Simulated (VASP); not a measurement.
Input:

```
Al2MnO4
1.0
    0.00000     4.09541     4.09541
    4.09541     0.00000     4.09541
    4.09541     4.09541     0.00000
Mn Al O
2 4 8
Direct
  0.75000   0.75000   0.75000
  0.50000   0.50000   0.50000
  0.12500   0.12500   0.62500
  0.12500   0.62500   0.12500
  0.12500   0.12500   0.12500
  0.62500   0.12500   0.12500
  0.89138   0.89138   0.89138
  0.92414   0.35862   0.35862
  0.89138   0.89138   0.32586
  0.35862   0.92414   0.35862
  0.32586   0.89138   0.89138
  0.35862   0.35862   0.35862
  0.89138   0.32586   0.89138
  0.35862   0.35862   0.92414
```

Calculation: r2SCAN meta-GGA, VASP's PBE PAW potentials (set 64) (plane waves; VASP 6.6.1). Numerical set-up: LREAL = Auto, 520 eV cut-off, 5×5×5 Γ-centred mesh, tetrahedra with Blöchl corrections, potentials Mn_pv Al O.

The run has a spin-polarised start. It ended ferromagnetic, with 10 μB per cell. Other spin orders were not tried in this run.

### Question
Give the spin-up energies of bands 36, 37 and 39 to 50 at the high-symmetry points, in eV from the valence-band maximum.

### Answer

| band | Γ | X | U | L | W |
|---|---|---|---|---|---|
| 36 | -3.29 | -3.86 | -3.81 | -3.61 | -3.67 |
| 37 | -3.29 | -3.33 | -3.45 | -3.56 | -3.49 |
| 39 | -1.66 | -1.63 | -1.63 | -1.55 | -1.63 |
| 40 | -1.66 | -1.63 | -1.61 | -1.55 | -1.63 |
| 41 | -1.64 | -1.24 | -1.36 | -1.40 | -1.34 |
| 42 | -1.64 | -1.24 | -1.32 | -1.40 | -1.34 |
| 43 | -0.64 | -1.07 | -1.10 | -1.19 | -1.01 |
| 44 | -0.64 | -1.07 | -0.91 | -1.02 | -1.01 |
| 45 | -0.64 | -0.75 | -0.69 | -0.59 | -0.66 |
| 46 | 0.00 | -0.75 | -0.64 | -0.59 | -0.66 |
| 47 | 0.00 | -0.30 | -0.58 | -0.18 | -0.42 |
| 48 | 0.00 | -0.30 | -0.23 | -0.18 | -0.42 |
| 49 | 2.52 | 5.59 | 5.52 | 4.79 | 5.75 |
| 50 | 6.89 | 5.59 | 5.83 | 5.25 | 5.75 |

### Question
Give the spin-down energies of bands 36, 37 and 39 to 50 (band 38, the highest filled one of this spin, is left out) at the high-symmetry points, in eV from the valence-band maximum.

### Answer

```
band      Γ      X      U      L      W
----  -----  -----  -----  -----  -----
36    -3.06  -3.40  -3.36  -3.30  -3.49
37    -3.06  -2.97  -3.12  -3.00  -3.07
39     3.24   3.75   3.61   3.68   3.64
40     3.53   3.75   3.75   3.75   3.64
41     3.53   3.76   3.82   3.75   3.91
42     3.53   3.76   3.87   3.83   3.91
43     3.66   4.01   3.97   3.83   3.97
44     3.66   4.01   3.99   3.92   3.97
45     3.84   4.04   4.00   3.92   4.07
46     3.84   4.04   4.13   4.06   4.07
47     5.02   4.89   4.71   4.96   4.79
48     5.02   4.89   4.92   4.96   4.79
49     5.02   6.78   6.83   5.95   7.17
50     7.13   6.78   7.19   5.98   7.17
```

The gap is direct, 2.52 eV, from the valence maximum at Γ to the conduction minimum at Γ.

The structure comes from a computed database's MnAl2O4 entry (Fd-3m); how it stands against other phases isn't given here. It was relaxed first.
